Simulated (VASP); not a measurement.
# C₂H₂S: screened Coulomb integrals of an active space by constrained RPA, by functional

C₂H₂S, molecule in box, 5 atoms in the cell.

| Functional | Screened Coulomb integral, mean over all pairs of target states (eV) | Bare Coulomb integral, mean over all pairs (eV) | Screened exchange between different states, mean (eV) | Bare exchange between different states, mean (eV) | Time (s) |
|---|---|---|---|---|---|
| PBE | 6.55 | 7.79 | 0.13 | 0.16 | 93 |
| LDA | 6.63 | 7.91 | 0.13 | 0.17 | 74 |
| r2SCAN | 6.85 | 8.08 | 0.14 | 0.18 | 281 |

## Input of the first row

INCAR.step1:
```
SYSTEM = H2C2S
ENCUT = 420 ; PREC = Accurate
ISMEAR = -1 ; SIGMA = 0.02
LASPH = .True. ; EDIFF = 1E-7
GGA = PE ; ALGO = Normal
NELM = 150 ; LWAVE = .True.
LCHARG = .False.
```

INCAR.step2, as INCAR.step1 but for:
```
- NELM = 150
+ NELM = 40
+ NELMIN = 12
+ NBANDS = 390
+ LOPTICS = .True.
```

INCAR.step3:
```
SYSTEM = H2C2S
ENCUT = 420 ; PREC = Accurate
ISMEAR = -1 ; SIGMA = 0.02
LASPH = .True. ; GGA = PE
ALGO = CRPA ; NBANDS = 392
ENCUTGW = 80 ; PRECFOCK = Fast
LOCALIZED_BASIS = BLOCH ; LWAVE = .False.
LCHARG = .False. ; NCRPA_BANDS = 8 9
NTARGET_STATES = 8 9
```

KPOINTS:
```
k-points
0
Gamma
  1 1 1
```

POSCAR:
```
H2C2S
1.0
   13.0800000000      0.0000000000      0.0000000000
    0.0000000000     10.5600000000      0.0000000000
    0.0000000000      0.0000000000      9.2100000000
C S H
2 1 2
Direct
    0.4250496900      0.4349573900      0.5027904500
    0.5166016800      0.4461600400      0.5054180200
    0.6449044300      0.4486316200      0.5116395200
    0.3440099400      0.4263020800      0.5002171600
    0.6559900600      0.5736979200      0.4883604800
```

Commands (each step's output is kept before the next begins):
```
cat potpaw_PBE.64/C_GW/POTCAR potpaw_PBE.64/S_GW/POTCAR potpaw_PBE.64/H_GW/POTCAR > POTCAR
cp INCAR.step1 INCAR
mpirun -np 8 vasp_std > vasp.out
cp INCAR.step2 INCAR
mpirun -np 8 vasp_std > vasp.out
cp INCAR.step3 INCAR
mpirun -np 8 vasp_std > vasp.out
```

Changes of the last row against the first:
```
(all steps)
- GGA = PE
+ METAGGA = R2SCAN
+ LMIXTAU = True
```

VASP 6.6.1 took 93 s on 8 cores (Intel Xeon Platinum 8488C (Sapphire Rapids)), a shared host.
